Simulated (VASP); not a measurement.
All values below come from PBE GGA with D3 dispersion (Becke-Johnson damping), VASP's PBE PAW potentials (set 64) (plane waves; VASP).

The input files of a VASP run:

INCAR:
```
! general
SYSTEM  = CsCl
PREC    = Accurate
ENCUT   = 400
LREAL   = .FALSE.
LASPH   = .TRUE.

! electronic loop
EDIFF   = 1E-7
NELM    = 100
ALGO    = Normal
LMAXMIX = 4

! smearing
ISMEAR  = -5

! functional
GGA     = PE
IVDW    = 12

! ions
ISIF    = 2

! output
LWAVE   = .FALSE.
LCHARG  = .TRUE.
LORBIT  = 11
NEDOS   = 601
```

File POSCAR:
```
CsCl
1
   -0.0000000000     3.4869352677     3.4869352677
    3.4869352677     0.0000000000     3.4869352677
    3.4869352677     3.4869352677     0.0000000000
Cs Cl
1 1
Direct
  0.0000000000   0.0000000000   0.0000000000
  0.5000000000   0.5000000000   0.5000000000
```

### KPOINTS
```
Automatic mesh
0
Gamma
7 7 7
0 0 0
```

POTCAR, in this order: Cs_sv Cl (PBE.64 set). Program: vasp_std.

The resulting files:

OSZICAR:
```
       N       E                     dE             d eps       ncg     rms          rms(c)
DAV:   1     0.931579396403E+02    0.93158E+02   -0.57376E+03   480   0.910E+02
DAV:   2     0.450858470692E+00   -0.92707E+02   -0.85681E+02   768   0.172E+02
DAV:   3    -0.697847011256E+01   -0.74293E+01   -0.73969E+01   604   0.568E+01
DAV:   4    -0.706768986412E+01   -0.89220E-01   -0.89185E-01   588   0.761E+00
DAV:   5    -0.706912818985E+01   -0.14383E-02   -0.14382E-02   616   0.936E-01    0.245E+00
DAV:   6    -0.664130983405E+01    0.42782E+00   -0.77544E-01   548   0.486E+00    0.184E+00
DAV:   7    -0.661047130431E+01    0.30839E-01   -0.23420E-01   584   0.253E+00    0.113E+00
DAV:   8    -0.662569160313E+01   -0.15220E-01   -0.19486E-02   504   0.105E+00    0.165E-01
DAV:   9    -0.662866090745E+01   -0.29693E-02   -0.67576E-03   556   0.475E-01    0.139E-01
DAV:  10    -0.662930759633E+01   -0.64669E-03   -0.62060E-04   500   0.200E-01    0.191E-02
DAV:  11    -0.662935735227E+01   -0.49756E-04   -0.94015E-05   584   0.666E-02    0.709E-03
DAV:  12    -0.662936802673E+01   -0.10674E-04   -0.19986E-05   512   0.325E-02    0.484E-03
DAV:  13    -0.662936791877E+01    0.10796E-06   -0.43231E-07   600   0.480E-03    0.773E-04
DAV:  14    -0.662936801824E+01   -0.99473E-07   -0.25151E-07   520   0.344E-03
   1 F= -.69615952E+01 E0= -.69615952E+01  d E =0.000000E+00
```

**OUTCAR**
```
------------------------ aborting loop because EDIFF is reached ----------------------------------------
 Edisp (eV)   -0.33223
  FORCE on cell =-STRESS in cart. coord.  units (eV):
  Direction    XX          YY          ZZ          XY          YZ          ZX
  --------------------------------------------------------------------------------------
  Total       0.00224     0.00224     0.00224    -0.00000     0.00000     0.00000
  in kB       0.04231     0.04231     0.04231    -0.00000     0.00000     0.00000
  external pressure =        0.04 kB  Pullay stress =        0.00 kB
  volume of cell :       84.79
      direct lattice vectors                 reciprocal lattice vectors
     0.000000000  3.486935268  3.486935268    -0.143392395  0.143392395  0.143392395
     3.486935268  0.000000000  3.486935268     0.143392395 -0.143392395  0.143392395
     3.486935268  3.486935268  0.000000000     0.143392395  0.143392395 -0.143392395
 POSITION                                       TOTAL-FORCE (eV/Angst)
 -----------------------------------------------------------------------------------
      0.00000      0.00000      0.00000         0.000000      0.000000      0.000000
      3.48694      3.48694      3.48694        -0.000000     -0.000000     -0.000000
 -----------------------------------------------------------------------------------
    total drift:                                0.000000     -0.000000      0.000000
  FREE ENERGIE OF THE ION-ELECTRON SYSTEM (eV)
  ---------------------------------------------------
  free  energy   TOTEN  =        -6.9615952346 eV

  energy  without entropy=       -6.9615952346  energy(sigma->0) =       -6.96159523

 total charge

# of ion       s       p       d       tot
------------------------------------------
    1        1.843   4.714   0.028   6.585
    2        1.590   3.551   0.000   5.141
--------------------------------------------------
tot          3.434   8.265   0.028  11.727
```
(Selected blocks of OUTCAR.)

The structure comes from a measured CsCl entry (Fm-3m) of the Crystallography Open Database, whose conditions weren't checked. It was relaxed first.
